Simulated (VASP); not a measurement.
# Zn2C (P1) in VASP: further runs

The runs below take Zn2C through single point, with PBEsol.

Everything below comes from runs of VASP 6.6.1. Logs are shortened: lines on timing, memory, paths and dates and some standing lists are left out, and cuts for length are marked.

### 1 The cell of the first run

The typed cell holds 24 atoms: a = 7.293 Å, b = 7.293 Å, c = 7.293 Å, α = 60.00°, β = 60.00°, γ = 60.00°.

### 2 Single point, PBEsol

Input file INCAR:

```
ALGO     = Normal         # electronic algorithm
EDIFF    = 1E-7           # SCF threshold, eV
ENCUT    = 520            # plane-wave cutoff, eV
GGA      = PS             # functional
ISIF     = 2              # what is computed and relaxed
ISMEAR   = -1             # smearing method
LASPH    = True           # aspherical terms in the spheres
LCHARG   = True           # write CHGCAR
LELF     = True           # ELF
LREAL    = Auto         
LVHAR    = True         
LWAVE    = False          # write WAVECAR
NBANDS   = 130            # bands
NELM     = 60             # most SCF steps
PREC     = Accurate       # precision mode
SIGMA    = 0.086          # smearing width, eV
```

Input file KPOINTS:

```
k-points
0
Gamma
  2 2 2
```

Input file POSCAR:

```
Zn2C
1.0
    0.0000000000      5.1572200000      5.1572200000
    5.1572200000      0.0000000000      5.1572200000
    5.1572200000      5.1572200000      0.0000000000
C Zn
8 16
Direct
   -0.0544345597     -0.0223810503      0.0351679781
   -0.0239586444      0.0275629118      0.5120029783
   -0.0029454823      0.4844781685      0.0168677117
    0.0138053060      0.4958041348      0.4990463855
    0.4691639100      0.0056771865      0.0094708971
    0.4829120146      0.0215756745      0.4957999659
    0.5038685571      0.5211771070     -0.0192871353
    0.4871244585      0.5173626489      0.4879989607
    0.1163688964      0.1211373569      0.1474870182
    0.4084002622      0.3611779214      0.3591725775
    0.1140654267      0.1323904158      0.6261168808
    0.3590252113      0.3790237764      0.8627729668
    0.1478569850      0.6259884201      0.1098770268
    0.3635447004      0.8932081625      0.3697063534
    0.1197137217      0.6246658083      0.6215612287
    0.3624196757      0.8708240098      0.9067534447
    0.6036597236      0.1397373003      0.1224781956
    0.8601066078      0.3765784667      0.3952933945
    0.6068496205      0.1325782107      0.6494382633
    0.8826169913      0.3821149767      0.8652989401
    0.6451040483      0.5946619497      0.1282866544
    0.8902597717      0.8702484090      0.3554206530
    0.6407324101      0.6397411784      0.6041646468
    0.8881040561      0.8661476532      0.8680973470
```

Potentials or basis: VASP PAW PBE potentials, release 64 (C, Zn).

The run is started by

```sh
> cat potpaw_PBE.64/C/POTCAR potpaw_PBE.64/Zn/POTCAR > POTCAR
> mpirun -np 1 vasp_std > vasp.out
```

OUTCAR:

```text
EDIFF = 1E-7
   ENCUT = 520
   GGA = PS
   ISIF = 2
   ISMEAR = -1
   LASPH = True
   LREAL = Auto
   NELM = 60
   PREC = Accurate

 ion  position               nearest neighbor table
   1  0.946  0.978  0.035-  22 1.94  24 2.04  17 2.06  13 2.16  20 2.45  11 2.46  16 2.50   9 2.55

   2  0.976  0.028  0.512-  18 2.08  11 2.13  24 2.14   9 2.18  19 2.20  14 2.31  22 2.40  15 2.40

   3  0.997  0.484  0.017-  21 2.10   9 2.16  12 2.17  20 2.20  18 2.26  24 2.28  13 2.31  15 2.35

   4  0.014  0.496  0.499-  15 2.13  11 2.17  20 2.18  23 2.23  22 2.23  18 2.25  13 2.32  10 2.35

   5  0.469  0.006  0.009-  16 2.05   9 2.11  14 2.15  19 2.15  12 2.23  17 2.27  21 2.46  24 2.49

   6  0.483  0.022  0.496-  10 2.04  11 2.20  17 2.22  14 2.23  23 2.28  19 2.32  22 2.43  16 2.45
[... 20 lines left out ...]
                            11 2.73  23 2.77
  17  0.604  0.140  0.122-   1 2.06   6 2.22   5 2.27   7 2.28  10 2.38  14 2.51  12 2.60  22 2.69
                            20 2.69  24 2.73
  18  0.860  0.377  0.395-   2 2.08   8 2.23   4 2.25   3 2.26  23 2.45  21 2.50  11 2.50  19 2.57
                             9 2.60  13 2.78
  19  0.607  0.133  0.649-   5 2.15   2 2.20   8 2.30   6 2.32  12 2.38  10 2.55  18 2.57  24 2.59
                            16 2.61  22 2.87
  20  0.883  0.382  0.865-   4 2.18   3 2.20   7 2.26   1 2.45  21 2.46  15 2.47  11 2.52  23 2.60
                             9 2.67  17 2.69
  21  0.645  0.595  0.128-   3 2.10   8 2.16   7 2.18  10 2.43  20 2.46   5 2.46  18 2.50  16 2.62
                            24 2.66  14 2.79
  22  0.890  0.870  0.355-   1 1.94   4 2.23   2 2.40   6 2.43   9 2.47  23 2.48  13 2.53  15 2.56
                            17 2.69  19 2.87
  23  0.641  0.640  0.604-   4 2.23   7 2.24   6 2.28   8 2.34  18 2.45  22 2.48  20 2.60  14 2.64
                            16 2.77  12 2.80
  24  0.888  0.866  0.868-   1 2.04   2 2.14   3 2.28   5 2.49  15 2.52  11 2.54  13 2.59  19 2.59
                            21 2.66  17 2.73

  LATTYP: Found a face centered cubic cell.
 ALAT       =    10.3144400000

  Lattice vectors:

 A1 = (   0.0000000000,   5.1572200000,   5.1572200000)
 A2 = (   5.1572200000,   0.0000000000,   5.1572200000)
 A3 = (   5.1572200000,   5.1572200000,   0.0000000000)

Analysis of symmetry for initial positions (statically):
=====================================================================
 Subroutine PRICEL returns:
 Original cell was already a primitive cell.

 Routine SETGRP: Setting up the symmetry group for a
 face centered cubic supercell.

 Subroutine GETGRP returns: Found  1 space group operations
 (whereof  1 operations were pure point group operations)
 out of a pool of 48 trial point group operations.

The static configuration has the point symmetry C_1 .

Analysis of symmetry for dynamics (positions and initial velocities):
=====================================================================
 Subroutine PRICEL returns:
 Original cell was already a primitive cell.

 Routine SETGRP: Setting up the symmetry group for a
 face centered cubic supercell.

 Subroutine GETGRP returns: Found  1 space group operations
 (whereof  1 operations were pure point group operations)
 out of a pool of 48 trial point group operations.

The dynamic configuration has the point symmetry C_1 .

 Subroutine INISYM returns: Found  1 space group operations
 (whereof  1 operations are pure point group operations),
 and found     1 'primitive' translations

----------------------------------------------------------------------------------------

                                     Primitive cell

  volume of cell :     274.3323

  direct lattice vectors                    reciprocal lattice vectors
     0.000000000  5.157220000  5.157220000    -0.096951458  0.096951458  0.096951458
     5.157220000  0.000000000  5.157220000     0.096951458 -0.096951458  0.096951458
     5.157220000  5.157220000  0.000000000     0.096951458  0.096951458 -0.096951458

  length of vectors
     7.293410468  7.293410468  7.293410468     0.167924852  0.167924852  0.167924852

  position of ions in fractional coordinates (direct lattice)
     0.945565440  0.977618950  0.035167978
     0.976041356  0.027562912  0.512002978
     0.997054518  0.484478168  0.016867712
     0.013805306  0.495804135  0.499046386
     0.469163910  0.005677187  0.009470897
     0.482912015  0.021575674  0.495799966
[... 16 lines left out ...]
     0.640732410  0.639741178  0.604164647
     0.888104056  0.866147653  0.868097347

  ion indices of the primitive-cell ions
   primitive index   ion index
                 1           1
                 2           2
                 3           3
                 4           4
                 5           5
                 6           6
[... 16 lines left out ...]
                23          23
                24          24

----------------------------------------------------------------------------------------

 KPOINTS: k-points

Automatic generation of k-mesh.
 Grid dimensions read from file:
 generate k-points for:    2    2    2

 Generating k-lattice:

  Cartesian coordinates                     Fractional coordinates (reciprocal lattice)
    -0.048475729  0.048475729  0.048475729     0.500000000  0.000000000  0.000000000
     0.048475729 -0.048475729  0.048475729     0.000000000  0.500000000  0.000000000
     0.048475729  0.048475729 -0.048475729     0.000000000  0.000000000  0.500000000

  Length of vectors
     0.083962426  0.083962426  0.083962426

  Shift w.r.t. Gamma in fractional coordinates (k-lattice)
     0.000000000  0.000000000  0.000000000

 Subroutine IBZKPT returns following result:
 ===========================================

 Found      8 irreducible k-points:

 Following reciprocal coordinates:
            Coordinates               Weight
  0.000000  0.000000  0.000000      1.000000
  0.500000  0.000000  0.000000      1.000000
  0.000000  0.500000  0.000000      1.000000
  0.000000  0.000000  0.500000      1.000000
  0.500000  0.500000  0.500000      1.000000
  0.500000  0.500000  0.000000      1.000000
  0.000000  0.500000  0.500000      1.000000
  0.500000  0.000000  0.500000      1.000000
   k-points           NKPTS =      8   k-points in BZ     NKDIM =      8   number of bands    NBANDS=    130
   number of dos      NEDOS =    301   number of ions     NIONS =     24
   total plane-waves  NPLWV = 157464
   dimension x,y,z NGX =    54 NGY =   54 NGZ =   54
   dimension x,y,z NGXF=   108 NGYF=  108 NGZF=  108
   ions per type =               8  16
   NGX,Y,Z   is equivalent  to a cutoff of  12.31, 12.31, 12.31 a.u.
   NGXF,Y,Z  is equivalent  to a cutoff of  24.62, 24.62, 24.62 a.u.
 SYSTEM =  unknown system
   PREC   = accura    normal or accurate (medium, high low for compatibility)
   ISTART =      0    job   : 0-new  1-cont  2-samecut
   ICHARG =      2    charge: 1-file 2-atom 10-const
   ISPIN  =      1    spin polarized calculation?
   LNONCOLLINEAR =      F non collinear calculations
   LSORBIT =      F    spin-orbit coupling
   LASPH  =      T    aspherical Exc in radial PAW
   ENCUT  =  520.0 eV  38.22 Ry    6.18 a.u.  13.56 13.56 13.56*2*pi/ulx,y,z
   NELM   =     60;   NELMIN=  2; NELMDL= -5     # of ELM steps
   EDIFF  = 0.1E-06   stopping-criterion for ELM
   LREAL  =      T    real-space projection
   EDIFFG = 0.1E-05   stopping-criterion for IOM
   NSW    =      0    number of steps for IOM
   IBRION =     -1    ionic relax: 0-MD 1-quasi-New 2-CG
   NFREE  =      0    steps in history (QN), initial steepest desc. (CG)
   ISIF   =      2    stress and relaxation
   ISYM   =      2    0-nonsym 1-usesym 2-fastsym
   POTIM  = 0.5000    time-step for ionic-motion
   TEBEG  =    0.0;   TEEND  =   0.0 temperature during run
   PSTRESS=    0.0 pullay stress
   NELECT =     224.0000    total number of electrons
   NUPDOWN=      -1.0000    fix difference up-down
   EMIN   =  10.00;   EMAX   =-10.00  energy-range for DOS
   EFERMI =   0.00;   METHOD = LEGACY
   ISMEAR =    -1;   SIGMA  =   0.09  broadening in eV -4-tet -1-fermi 0-gaus
   EFERMI_NEDOS =   21; number of points for ismear=-14 and -15
   IALGO  =     38    algorithm
   IMIX   =      4    mixing-type and parameters
     AMIX     =   0.40;   BMIX     =  1.00
     AMIX_MAG =   1.60;   BMIX_MAG =  1.00
  volume/ion in A,a.u.               =      11.43        77.14
  Fermi-wavevector in a.u.,A,eV,Ry     =   1.530142  2.891550 31.855807  2.341336
  Thomas-Fermi vector in A             =   2.637666
   LORBIT       =      0    0 simple, 1 ext, 2 COOP (PROOUT), +10 PAW based schemes
   GGA     = PS    functional components
   LHFCALC =     F    Hartree Fock is set to
   AEXX    =    0.0000 exact exchange contribution
   IVDW    =     0    specifies the selected vdW correction
   LEPSILON=     F    determine dielectric tensor
   LRPA    =     F    only Hartree local field effects (RPA)
 non-spin polarized calculation
  energy-cutoff  :      520.00
  volume of cell :      274.33
 maximum number of plane-waves:      7391
   NGX = 27   NGY = 27   NGZ = 27

 number of electron     224.0000041 magnetization

 Free energy of the ion-electron system (eV)
  ---------------------------------------------------
  ext. energy  EPLUGINS =         0.00000000
  ---------------------------------------------------
  free energy    TOTEN  =       -83.14555722 eV

  energy without entropy =      -83.09701401  energy(sigma->0) =      -83.12128562

 E-fermi :   4.5765     XC(G=0): -12.2276

 val. band max:        4.5347358714   @ k =   0.0000   0.0000   0.0000
 cond. band min:       5.2285188832   @ k =   0.0000   0.0000   0.0000
 fundamental gap:      0.6937830118
 Fermi energy:         4.5764929748

 k-point     1 :       0.0000    0.0000    0.0000
  band No.  band energies     occupation
      1      -9.5969      2.00000
      2      -7.8099      2.00000
      3      -7.7484      2.00000
      4      -7.6809      2.00000
      5      -7.6286      2.00000
      6      -7.2066      2.00000
[... 1005 lines left out ...]
    123       8.6801      0.00000
    124       8.7838      0.00000
 [bands above 124 left out]

------------------------ aborting loop because EDIFF is reached ----------------------------------------

  FORCE on cell =-STRESS in cart. coord.  units (eV):
  Direction    XX          YY          ZZ          XY          YZ          ZX
  --------------------------------------------------------------------------------------
  -------------------------------------------------------------------------------------
  Total        3.1216143      1.5529875      1.8626253      0.3283353      0.4654775      0.4465268
  in kB       18.2310991      9.0698809     10.8782520      1.9175698      2.7185188      2.6078410
  external PRESSURE =      12.7264107 kB  Pullay stress =       0.0000000 kB

 VOLUME and BASIS-vectors are now :
 -----------------------------------------------------------------------------
  energy-cutoff  :      520.00
  volume of cell :      274.33
      direct lattice vectors                 reciprocal lattice vectors
     0.000000000  5.157220000  5.157220000    -0.096951458  0.096951458  0.096951458
     5.157220000  0.000000000  5.157220000     0.096951458 -0.096951458  0.096951458
     5.157220000  5.157220000  0.000000000     0.096951458  0.096951458 -0.096951458

 POSITION                                       TOTAL-FORCE (eV/Angst)
 -----------------------------------------------------------------------------------
      5.22316      5.05786      9.91828        -0.671726     -0.334641      1.800270
      2.78266      7.67417      5.17581        -0.642690      0.158154     -0.753806
      2.58555      5.22902      7.64059        -0.142362     -0.216855      0.360308
      5.13066      2.64489      2.62817         0.227403     -0.293748      0.013042
      0.07812      2.46842      2.44886         0.036340      0.184446      0.448617
      2.66822      5.04743      2.60175        -0.249538      0.668109     -0.681206
[... 16 lines left out ...]
      6.41510      6.42021      6.60368         0.891272     -0.324385     -0.460035
      8.94388      9.05712      9.04706         0.184618     -0.081098     -0.590498
 -----------------------------------------------------------------------------------
    total drift:                               -0.007678      0.001858     -0.003278

  FREE ENERGIE OF THE ION-ELECTRON SYSTEM (eV)
  ---------------------------------------------------
  free  energy   TOTEN  =       -83.1455572181 eV

  energy  without entropy=      -83.0970140125  energy(sigma->0) =      -83.12128562
```

Run time: 11 min. Hardware: 1 thread of Intel Xeon Platinum 8488C (Sapphire Rapids), shared host; peak memory 0.48 GiB.

What came out:

```
Free energy            : -83.1456 eV
Pressure               : 1.3 GPa
Largest force          : 1.950 eV/Å
Band gap on the k mesh : 0.06 eV
```

Forces in eV/Å, atoms in the order of the input:
```
C   -0.672 -0.335  1.800
C   -0.643  0.158 -0.754
C   -0.142 -0.217  0.360
C    0.227 -0.294  0.013
C    0.036  0.184  0.449
C   -0.250  0.668 -0.681
C   -0.566  0.033 -0.216
C    0.414  0.285  0.077
Zn   0.254 -0.762  0.087
Zn   1.093 -0.363 -0.442
Zn  -0.024  0.927  0.452
Zn   0.538  0.358  0.375
Zn  -0.040 -0.050 -1.223
Zn  -0.300  0.929 -0.263
Zn  -0.262 -0.190  0.541
Zn  -0.508 -0.729  0.817
Zn  -0.724 -0.118  0.014
Zn  -0.065 -0.211  0.590
Zn  -1.204 -0.027 -0.228
Zn  -0.392  0.235 -0.647
Zn   0.886 -0.488  0.631
Zn   1.266  0.408 -0.702
Zn   0.891 -0.324 -0.460
Zn   0.185 -0.081 -0.590
```

Stress tensor (GPa, compression positive):
```
1.82 0.19 0.26
0.19 0.91 0.27
0.26 0.27 1.09
```

Caveat: the k points lie up to 0.53 Å⁻¹ apart; the smearing spreads over this small gap; the atoms stand as in a frame of molecular dynamics; the structure was generated, so it needn't be the stable form of Zn2C; the PAW data sets were made with another functional, which shifts forces and pressure a little.

### 3 Single point, PBEsol

This run uses another cell than the first one, of 11.56 Å³/atom.

Input file INCAR:

```
  PREC = Accurate
  ENCUT = 520
  EDIFF = 1E-6
  ISMEAR = -1
  SIGMA = 0.086
  LREAL = Auto
  LASPH = True
  NELM = 80
  ALGO = Normal
  ISIF = 2
  LWAVE = False
  LCHARG = False
  GGA = PS
  NBANDS = 130
```

Input file KPOINTS:

```
Automatic mesh
0
Gamma
  2 2 2
```

Input file POSCAR:

```
Zn2C
1.0
    0.0000000000      5.1765630000      5.1765630000
    5.1765630000      0.0000000000      5.1765630000
    5.1765630000      5.1765630000      0.0000000000
C Zn
8 16
Direct
   -0.0339510019      0.0195510998     -0.0279078029
   -0.0267912319     -0.0226073748      0.5172347946
   -0.0034235071      0.4886518333     -0.0112408561
    0.0128073395      0.5046288435      0.4696722516
    0.4428657586      0.0400374727      0.0206164785
    0.4720951913     -0.0180329110      0.5442940615
    0.5246435714      0.4821111034     -0.0401131987
    0.4917265568      0.5364641559      0.4771222721
    0.0990280617      0.1258524237      0.1579101809
    0.4185480791      0.3615645168      0.3578153110
    0.1206903113      0.1285536368      0.6337486861
    0.3426654906      0.3934538225      0.8649473599
    0.1819975918      0.5798602277      0.1180623128
    0.3622284709      0.8946168529      0.3774120976
    0.1063581183      0.6363474182      0.6090712119
    0.3477092812      0.8753460549      0.9224083625
    0.5977893054      0.1364712455      0.1190913739
    0.8609859476      0.3798193898      0.3999758141
    0.6074270708      0.1267096527      0.6508218870
    0.9028841144      0.3759949410      0.8542389033
    0.6649745207      0.5596693211      0.1403808859
    0.8836784175      0.8820727189      0.3597705659
    0.6345133827      0.6645572555      0.5946979685
    0.8946295061      0.8567640344      0.8640594155
```

Potentials or basis: VASP PAW PBE potentials, release 64 (C, Zn).

The run is started by

```sh
> cat potpaw_PBE.64/C/POTCAR potpaw_PBE.64/Zn/POTCAR > POTCAR
> mpirun -np 1 vasp_std > vasp.out
```

Run time: 13 min. Hardware: 1 thread of Intel Xeon Platinum 8488C (Sapphire Rapids), shared host; peak memory 0.47 GiB.

Results (log left out):

```
Free energy            : -82.1683 eV
Pressure               : 1.9 GPa
Largest force          : 1.973 eV/Å
Band gap on the k mesh : 0.08 eV
```

Forces on the atoms (eV/Å):
```
C    0.540  1.178 -0.464
C    0.739 -0.701  0.820
C    0.641  0.113  0.459
C   -0.245  0.049  0.211
C   -0.877 -0.113 -0.087
C    1.082 -0.851  1.413
C    1.074  0.241  0.451
C   -0.510  0.405 -0.548
Zn   0.167 -0.313  0.570
Zn   0.700  0.204 -1.377
Zn  -0.458  0.125  0.403
Zn  -1.175  0.150  0.601
Zn   1.469 -0.581 -0.576
Zn  -0.525  0.166 -0.282
Zn  -1.067  0.653  0.454
Zn  -0.441 -0.021  0.522
Zn  -1.179  0.392  0.531
Zn   0.089  0.422 -0.067
Zn  -0.303  0.313 -0.489
Zn  -0.482 -0.654 -1.294
Zn   0.885 -1.363  0.866
Zn  -0.688 -1.287 -0.285
Zn  -0.316  0.996 -1.392
Zn   0.879  0.477 -0.439
```

Stress tensor (GPa, compression positive):
```
 2.16 -0.21  1.05
-0.21  1.65 -0.03
 1.05 -0.03  1.89
```

Levels at points of the mesh, in eV from the valence-band top:
| k point | band 108 | band 109 | band 110 | band 111 | band 112 | band 113 | band 114 | band 115 | band 116 | band 117 |
| --- | --- | --- | --- | --- | --- | --- | --- | --- | --- | --- |
| (0.00, 0.00, 0.00) | -0.92 | -0.81 | -0.24 | -0.17 | 0.00 | 0.08 | 0.57 | 0.76 | 0.81 | 0.89 |
| (0.50, 0.00, 0.00) | -2.10 | -0.77 | -0.70 | -0.58 | -0.37 | 0.87 | 0.93 | 1.41 | 1.61 | 1.78 |
| (0.00, 0.50, 0.00) | -2.18 | -0.86 | -0.68 | -0.55 | -0.38 | 0.88 | 1.15 | 1.48 | 1.53 | 1.62 |
| (0.00, 0.00, 0.50) | -1.89 | -0.83 | -0.71 | -0.58 | -0.34 | 0.98 | 1.08 | 1.41 | 1.65 | 1.67 |
| (0.50, 0.50, 0.50) | -2.18 | -0.92 | -0.69 | -0.52 | -0.37 | 0.98 | 1.02 | 1.35 | 1.62 | 1.80 |
| (0.50, 0.50, 0.00) | -1.77 | -1.34 | -1.21 | -1.17 | -0.92 | 1.75 | 1.84 | 2.00 | 2.03 | 2.20 |
| (0.00, 0.50, 0.50) | -1.61 | -1.46 | -1.27 | -1.07 | -0.93 | 1.72 | 1.92 | 2.04 | 2.12 | 2.41 |
| (0.50, 0.00, 0.50) | -1.88 | -1.35 | -1.33 | -1.22 | -0.94 | 1.87 | 1.95 | 2.10 | 2.17 | 2.26 |

Caveat: the k points lie up to 0.53 Å⁻¹ apart; the atoms stand as in a frame of molecular dynamics; the structure was generated, so it needn't be the stable form of Zn2C; the PAW data sets were made with another functional, which shifts forces and pressure a little.

The gap in the log of VASP goes by the Fermi energy; the results here count the filled bands.